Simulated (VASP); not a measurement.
Output of a VASP run:

OSZICAR:
```
       N       E                     dE             d eps       ncg     rms          rms(c)
DAV:   1     0.151864783140E+01    0.15186E+01   -0.40838E+03  1624   0.911E+02
DAV:   2    -0.237963394928E+02   -0.25315E+02   -0.23878E+02  2184   0.129E+02
DAV:   3    -0.240723617111E+02   -0.27602E+00   -0.27481E+00  2040   0.164E+01
DAV:   4    -0.240729956722E+02   -0.63396E-03   -0.63403E-03  2352   0.713E-01
DAV:   5    -0.240729962303E+02   -0.55809E-06   -0.55694E-06  2048   0.141E-02    0.638E+00
DAV:   6    -0.215725075741E+02    0.25005E+01   -0.34224E+00  1744   0.135E+01    0.331E+00
DAV:   7    -0.213910966769E+02    0.18141E+00   -0.65404E-01  2160   0.600E+00    0.103E+00
DAV:   8    -0.213878644598E+02    0.32322E-02   -0.22087E-01  1808   0.506E+00    0.576E-01
DAV:   9    -0.214673824403E+02   -0.79518E-01   -0.57878E-02  1640   0.247E+00    0.212E-01
DAV:  10    -0.214689772613E+02   -0.15948E-02   -0.11286E-02  1808   0.121E+00    0.137E-01
DAV:  11    -0.214672229632E+02    0.17543E-02   -0.18878E-03  1680   0.560E-01    0.453E-02
DAV:  12    -0.214672806881E+02   -0.57725E-04   -0.48461E-04  1760   0.283E-01    0.695E-03
DAV:  13    -0.214671304794E+02    0.15021E-03   -0.76630E-05  1824   0.119E-01    0.584E-03
DAV:  14    -0.214671364554E+02   -0.59760E-05   -0.40414E-06  2224   0.246E-02    0.186E-03
DAV:  15    -0.214671344090E+02    0.20464E-05   -0.13980E-06  1736   0.159E-02    0.115E-03
DAV:  16    -0.214671353042E+02   -0.89514E-06   -0.23336E-07  1608   0.716E-03    0.646E-04
DAV:  17    -0.214671352204E+02    0.83755E-07   -0.12235E-08   976   0.124E-03
   1 F= -.21467135E+02 E0= -.21467181E+02  d E =-.214671E+02
       N       E                     dE             d eps       ncg     rms          rms(c)
DAV:   1    -0.214680784939E+02   -0.94319E-03   -0.30796E-02  2160   0.158E+00    0.108E-01
DAV:   2    -0.214675605863E+02    0.51791E-03   -0.12618E-03  1952   0.270E-01    0.582E-02
DAV:   3    -0.214674522930E+02    0.10829E-03   -0.56060E-04  1888   0.155E-01    0.147E-02
DAV:   4    -0.214674503297E+02    0.19633E-05   -0.16980E-05  1864   0.572E-02    0.776E-03
DAV:   5    -0.214674169347E+02    0.33395E-04   -0.66394E-05  1760   0.101E-01    0.494E-03
DAV:   6    -0.214674485760E+02   -0.31641E-04   -0.17123E-05  1616   0.507E-02    0.247E-03
DAV:   7    -0.214674510828E+02   -0.25068E-05   -0.19578E-06  1952   0.186E-02    0.705E-04
DAV:   8    -0.214674513116E+02   -0.22878E-06   -0.23501E-07  1712   0.527E-03    0.208E-04
DAV:   9    -0.214674513489E+02   -0.37288E-07   -0.12759E-08   856   0.149E-03
   2 F= -.21467451E+02 E0= -.21467269E+02  d E =-.316128E-03
       N       E                     dE             d eps       ncg     rms          rms(c)
DAV:   1    -0.214679341502E+02   -0.48284E-03   -0.56232E-03  2168   0.674E-01    0.465E-02
DAV:   2    -0.214678317581E+02    0.10239E-03   -0.23580E-04  1952   0.116E-01    0.249E-02
DAV:   3    -0.214678107412E+02    0.21017E-04   -0.10713E-04  1896   0.675E-02    0.617E-03
DAV:   4    -0.214678122172E+02   -0.14760E-05   -0.31398E-06  1864   0.244E-02    0.332E-03
DAV:   5    -0.214678091931E+02    0.30241E-05   -0.11942E-05  1792   0.426E-02    0.209E-03
DAV:   6    -0.214678147584E+02   -0.55653E-05   -0.31624E-06  1672   0.217E-02    0.102E-03
DAV:   7    -0.214678147195E+02    0.38908E-07   -0.33535E-07  1776   0.768E-03
   3 F= -.21467815E+02 E0= -.21467730E+02  d E =-.679499E-03
```

### OUTCAR
```
------------------------ aborting loop because EDIFF is reached ----------------------------------------
  FORCE on cell =-STRESS in cart. coord.  units (eV):
  Direction    XX          YY          ZZ          XY          YZ          ZX
  --------------------------------------------------------------------------------------
  Total        0.9735664      0.9735660      0.9726282      0.0000000     -0.0000000     -0.0000000
  in kB       63.6971664     63.6971435     63.6357852      0.0000000     -0.0000000     -0.0000000
  external PRESSURE =      63.6766983 kB  Pullay stress =       0.0000000 kB
  volume of cell :       24.49
      direct lattice vectors                 reciprocal lattice vectors
     1.481313550 -2.565709870 -0.000000000     0.337538261 -0.194877841  0.000000000
     1.481313550  2.565709870  0.000000000     0.337538261  0.194877841  0.000000000
    -0.000000000 -0.000000000  3.221599103     0.000000000 -0.000000000  0.310404854
 POSITION                                       TOTAL-FORCE (eV/Angst)
 -----------------------------------------------------------------------------------
     -0.00000     -0.00000      3.22160        -0.000000      0.000000      0.000000
      1.48131      0.85524      1.61080         0.000000      0.000000      0.000000
      1.48131     -0.85524      1.61080        -0.000000     -0.000000     -0.000000
 -----------------------------------------------------------------------------------
    total drift:                                0.000000     -0.000000      0.000000
  FREE ENERGIE OF THE ION-ELECTRON SYSTEM (eV)
  ---------------------------------------------------
  free  energy   TOTEN  =       -21.4678147195 eV

  energy  without entropy=      -21.4675616373  energy(sigma->0) =      -21.46773036

 reached required accuracy - stopping structural energy minimisation
```
(Selected blocks of OUTCAR.)

POSCAR:
```
AlB2
1
    1.4791628568    -2.5619847699     0.0000000000
    1.4791628568     2.5619847699     0.0000000000
    0.0000000000     0.0000000000     3.2309742721
Al B
1 2
Direct
  1.0000000000   1.0000000000   1.0000000000
  0.3333330000   0.6666670000   0.5000000000
  0.6666670000   0.3333330000   0.5000000000
```

Q: Write an INCAR and KPOINTS that could have produced this output.

A: This is not unique; one that fits is the input of the run itself, r2SCAN+rVV10, plane waves, VASP's PBE PAW potentials (set 64).

INCAR:
```
ALGO = Normal
BPARAM = 11.95
CPARAM = 0.0093
EDIFF = 1E-7
EDIFFG = -0.01
ENCUT = 520
IBRION = 2
ISIF = 4
ISMEAR = 1
LASPH = .TRUE.
LCHARG = .FALSE.
LMIXTAU = .TRUE.
LREAL = .FALSE.
LUSE_VDW = .TRUE.
LWAVE = .FALSE.
METAGGA = R2SCAN
NELM = 100
NSW = 30
PREC = Accurate
SIGMA = 0.1
SYSTEM = AlB2
```

KPOINTS:
```
K-points
0
gamma
 12 12 9
```

POTCAR, in this order: Al B (PBE.64 set). Program: vasp_std.

The compound is AlB2 in the AlB2 type structure. This cell is one point of a volume scan, at 0.97 of the reference volume. Symmetry was kept, so distortions that lower it aren't found. The electron count is odd and the run is not spin-polarised, which forces a metal.
